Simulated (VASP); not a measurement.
Level of theory: PBE GGA with D3 dispersion (Becke-Johnson damping), VASP's PBE PAW potentials (set 64) (plane waves; VASP 6.6.1).

VASP input:

File KPOINTS:
```
Automatic mesh
0
Gamma
4 4 1
0 0 0
```

**POSCAR**
```
Sc slab of BN/Sc
1.0
  6.6249620000   0.0000000000   0.0000000000
 -3.3124810000   5.7373850000   0.0000000000
  0.0000000000   0.0000000000  20.2700000000
Sc
12
Cart
  0.0000033125   1.9124597542   7.6941560754
  0.0000033125   1.9124597542  12.5758439246
  1.6562371875   0.9562327458  10.1350000000
 -1.6562371875   4.7811522542   7.6941560754
 -1.6562371875   4.7811522542  12.5758439246
 -0.0000033125   3.8249252458  10.1350000000
  3.3124843125   1.9124597542   7.6941560754
  3.3124843125   1.9124597542  12.5758439246
  4.9687181875   0.9562327458  10.1350000000
  1.6562438125   4.7811522542   7.6941560754
  1.6562438125   4.7811522542  12.5758439246
  3.3124776875   3.8249252458  10.1350000000
```

INCAR:
```
SYSTEM  =  Sc slab of BN/Sc
PREC  =  Normal; ENCUT  =  450; LREAL  =  Auto
LASPH  =  .TRUE.; SYMPREC  =  1E-4
EDIFF  =  1E-6; NELM  =  100; NELMIN  =  4
ALGO  =  Normal; LMAXMIX  =  4
ISMEAR  =  1; SIGMA  =  0.1
GGA  =  PE; IVDW  =  12
LWAVE  =  .FALSE.; LCHARG  =  .FALSE.; LORBIT  =  11
LVHAR  =  .TRUE.
DIPOL  =  0.5 0.5 0.5
LDIPOL  =  .TRUE.; IDIPOL  =  3
```

POTCAR, in this order: Sc_sv (PBE.64 set). Program: vasp_std. Read from the step before: WAVECAR.

Task: What will the output report for the number of irreducible k-points (NKPTS), largest plane-wave count, number of space-group operations, FFT grid (NGX, NGY, NGZ)?

Result: 
| Item | Value |
|---|---|
| number of irreducible k-points (NKPTS) | 4 |
| largest plane-wave count | 16739 |
| number of space-group operations | 12 |
| FFT grid (NGX, NGY, NGZ) | 36 × 36 × 108 |

The cell is a thin slab with vacuum, built from Sc (hcp).
